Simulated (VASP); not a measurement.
These are PBE GGA, VASP's PBE PAW potentials (set 64) (plane waves; VASP) values and carry that method's errors.

Input for VASP

POSCAR:
```
Dy
1
    3.5903000000     0.0000000000     0.0000000000
   -1.7951500000     3.1092910000     0.0000000000
    0.0000000000     0.0000000000     5.6475000000
Dy
2
Direct
  0.3333330000   0.6666670000   0.2500000000
  0.6666670000   0.3333330000   0.7500000000
```

### INCAR
```
SYSTEM  =  Dy
PREC  =  Accurate; ENCUT  =  300; LREAL  =  .FALSE.
LASPH  =  .TRUE.
EDIFF  =  1E-6; NELM  =  100; ALGO  =  Normal
LMAXMIX  =  6
ISMEAR  =  -1; SIGMA  =  0.1
GGA  =  PE
MAGMOM  =  5.0 5.0
ISPIN  =  2
ISIF  =  2
LWAVE  =  .FALSE.; LCHARG  =  .FALSE.; LORBIT  =  11
```

**KPOINTS**
```
Automatic mesh
0
Gamma
6 6 4
0 0 0
```

POTCAR, in this order: Dy (PBE.64 set). Program: vasp_std.

At this cut-off the stress carries a Pulay error, which pulls relaxed volumes low. Gaps are read on the run's mesh, which can miss a band edge.

Question: Predict the energy per atom (σ→0), cell moment, pressure, band gap (on the k-mesh).

Answer: 
- energy per atom (σ→0) = -7.816 eV/atom
- cell moment = 9.59 μB
- band gap (on the k-mesh) = none (metal, semimetal or under 0.01 eV)
- pressure = 1.28 GPa

### OSZICAR
```
...
DAV:  24    -0.158108868505E+02   -0.56429E-04   -0.32210E-04  3831   0.290E-01    0.517E-01
DAV:  25    -0.158109222488E+02   -0.35398E-04   -0.13896E-04  4254   0.139E-01    0.435E-01
DAV:  26    -0.158108938021E+02    0.28447E-04   -0.62857E-05  3872   0.125E-01    0.223E-01
DAV:  27    -0.158108995401E+02   -0.57380E-05   -0.16328E-05  3387   0.270E-02    0.183E-01
DAV:  28    -0.158108990061E+02    0.53397E-06   -0.24634E-05  3254   0.631E-02    0.121E-01
DAV:  29    -0.158108935377E+02    0.54685E-05   -0.48720E-06  2661   0.491E-02    0.752E-02
DAV:  30    -0.158108944076E+02   -0.86987E-06   -0.14486E-06  1679   0.214E-02
   1 F= -.15810894E+02 E0= -.15631876E+02  d E =-.358036E+00  mag=     9.5905
```

The structure comes from a measured Dy entry of the Crystallography Open Database, whose conditions weren't checked. The cell was not relaxed at this level. The 4f electrons are in the valence with no Hubbard U, so plain PBE puts partly filled 4f bands at the Fermi level, whereas the 4f shell of real Dy is localised; energy, pressure and moment all rest on this. The order is ferromagnetic, and the moment is that of the spins of both atoms, without the large orbital part (no spin–orbit coupling). The k-mesh is coarse (spacing up to 0.34 per Å, 2π included), so the numbers may not be converged in it. The run is one of a series of settings (KPOINTS 6×6×4 Γ-centred mesh against the base run), some of them coarse on purpose.
